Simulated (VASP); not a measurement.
All values below come from PBE GGA with spin-orbit coupling, VASP's PBE PAW potentials (set 64) (plane waves; VASP).

Input for VASP

**INCAR**
```
SYSTEM = Rb
PREC = Accurate; ENCUT = 400; LREAL = .False.
LASPH = .True.
EDIFF = 1E-6; NELM = 100; ALGO = Normal
LMAXMIX = 4
ISMEAR = 0; SIGMA = 0.05
GGA = PE; GGA_COMPAT = .False.
MAGMOM = 3*0; LSORBIT = .True.
LWAVE = .False.; LCHARG = .False.
```

**POSCAR**
```
Rb
1
   -2.8362085323     2.8362085323     2.8362085323
    2.8362085323    -2.8362085323     2.8362085323
    2.8362085323     2.8362085323    -2.8362085323
Rb
1
Direct
  0.0000000000   0.0000000000   0.0000000000
```

File KPOINTS:
```
Automatic mesh
0
Gamma
8 8 8
0 0 0
```

KPOINTS_OPT:
```
k-points along high-symmetry lines
8
Line-mode
Reciprocal
  0.000000   0.000000   0.000000 ! GAMMA
  0.500000  -0.500000   0.500000 ! H

  0.500000  -0.500000   0.500000 ! H
  0.000000  -0.000000   0.500000 ! N

  0.000000  -0.000000   0.500000 ! N
  0.000000   0.000000   0.000000 ! GAMMA

  0.000000   0.000000   0.000000 ! GAMMA
  0.250000   0.250000   0.250000 ! P

  0.250000   0.250000   0.250000 ! P
  0.500000  -0.500000   0.500000 ! H

  0.250000   0.250000   0.250000 ! P
  0.000000  -0.000000   0.500000 ! N
```

POTCAR, in this order: Rb_sv (PBE.64 set). Program: vasp_ncl.

The run wrote:

File OSZICAR:
```
       N       E                     dE             d eps       ncg     rms          rms(c)
DAV:   1     0.493652032456E+02    0.49365E+02   -0.29230E+03   928   0.702E+02
DAV:   2     0.363437095055E+01   -0.45731E+02   -0.44457E+02  1240   0.164E+02
DAV:   3    -0.722250883117E+00   -0.43566E+01   -0.43446E+01  1416   0.480E+01
DAV:   4    -0.953117983275E+00   -0.23087E+00   -0.23083E+00  1496   0.816E+00
DAV:   5    -0.955109562731E+00   -0.19916E-02   -0.19916E-02  1320   0.711E-01    0.187E+00
DAV:   6    -0.955669377651E+00   -0.55981E-03   -0.18352E-03  1336   0.328E-01    0.112E+00
DAV:   7    -0.956052713054E+00   -0.38334E-03   -0.47208E-04  1408   0.162E-01    0.657E-01
DAV:   8    -0.956575269487E+00   -0.52256E-03   -0.10943E-03  1120   0.246E-01    0.340E-02
DAV:   9    -0.956645365509E+00   -0.70096E-04   -0.57545E-05  1168   0.632E-02    0.160E-02
DAV:  10    -0.956655423213E+00   -0.10058E-04   -0.92918E-06  1280   0.264E-02    0.451E-03
DAV:  11    -0.956654995918E+00    0.42729E-06   -0.90742E-07   960   0.777E-03
   1 F= -.95665500E+00 E0= -.95563962E+00  d E =-.203075E-02  mag=    -0.0000     0.0000     0.0000
       N       E                     dE             ncg
       N       E                     dE             ncg
```

### OUTCAR
```
------------------------ aborting loop because EDIFF is reached ----------------------------------------
  FORCE on cell =-STRESS in cart. coord.  units (eV):
  Direction    XX          YY          ZZ          XY          YZ          ZX
  --------------------------------------------------------------------------------------
  Total       -0.0040762     -0.0040762     -0.0040762     -0.0000000     -0.0000000      0.0000000
  in kB       -0.0715627     -0.0715627     -0.0715627     -0.0000000     -0.0000000      0.0000000
  external PRESSURE =      -0.0715627 kB  Pullay stress =       0.0000000 kB
  volume of cell :       91.26
      direct lattice vectors                 reciprocal lattice vectors
    -2.836208532  2.836208532  2.836208532     0.000000000  0.176291692  0.176291692
     2.836208532 -2.836208532  2.836208532     0.176291692  0.000000000  0.176291692
     2.836208532  2.836208532 -2.836208532     0.176291692  0.176291692  0.000000000
 POSITION                                       TOTAL-FORCE (eV/Angst)
 -----------------------------------------------------------------------------------
      0.00000      0.00000      0.00000         0.000000     -0.000000     -0.000000
 -----------------------------------------------------------------------------------
    total drift:                               -0.000000      0.000000      0.000000
  FREE ENERGIE OF THE ION-ELECTRON SYSTEM (eV)
  ---------------------------------------------------
  free  energy   TOTEN  =        -0.9566549959 eV

  energy  without entropy=       -0.9546242492  energy(sigma->0) =       -0.95563962

 Ion:    1  E_soc:     -0.0524669
```
(Selected blocks of OUTCAR.)

**OUTCAR**
```
 val. band max:       -0.0137257284   @ k =   0.2500   0.2500   0.0000

 cond. band min:       0.0850317489   @ k =   0.3750   0.1250   0.0000


 Fermi energy:         0.0488294386

 k-point     1 :       0.0000    0.0000    0.0000
  band No.  band energies     occupation
      1     -28.9012      1.00000
      2     -28.9012      1.00000
      3     -13.5241      1.00000
      4     -13.5241      1.00000
      5     -12.6593      1.00000
      6     -12.6593      1.00000
      7     -12.6593      1.00000
      8     -12.6593      1.00000
      9      -1.9622      1.00000
     10      -1.9622      1.00000
     11       3.6753      0.00000
     12       3.6753      0.00000
     13       3.6753      0.00000
     14       3.6753      0.00000
     15       3.6913      0.00000
     16       3.6913      0.00000

 k-point     2 :       0.1250    0.0000    0.0000
  band No.  band energies     occupation
      1     -28.9006      1.00000
      2     -28.9006      1.00000
      3     -13.5296      1.00000
      4     -13.5296      1.00000
      5     -12.6705      1.00000
      6     -12.6705      1.00000
      7     -12.6615      1.00000
      8     -12.6615      1.00000
      9      -1.7791      1.00000
     10      -1.7791      1.00000
     11       3.3615      0.00000
     12       3.3615      0.00000
     13       3.4419      0.00000
     14       3.4419      0.00000
     15       3.8496      0.00000
     16       3.8496      0.00000

 k-point     3 :       0.2500    0.0000    0.0000
  band No.  band energies     occupation
      1     -28.8991      1.00000
      2     -28.8991      1.00000
      3     -13.5430      1.00000
      4     -13.5430      1.00000
      5     -12.6969      1.00000
      6     -12.6969      1.00000
      7     -12.6669      1.00000
      8     -12.6669      1.00000
      9      -1.2555      1.00000
     10      -1.2555      1.00000
     11       2.4683      0.00000
     12       2.4683      0.00000
     13       3.0180      0.00000
...
```

The crystal is elemental Rb in the bcc structure, a metal. The "val. band max" and "cond. band min" in OUTCAR are only the nearest levels below and above the Fermi energy on the 8×8×8 mesh, not the edges of a gap. It was relaxed first.
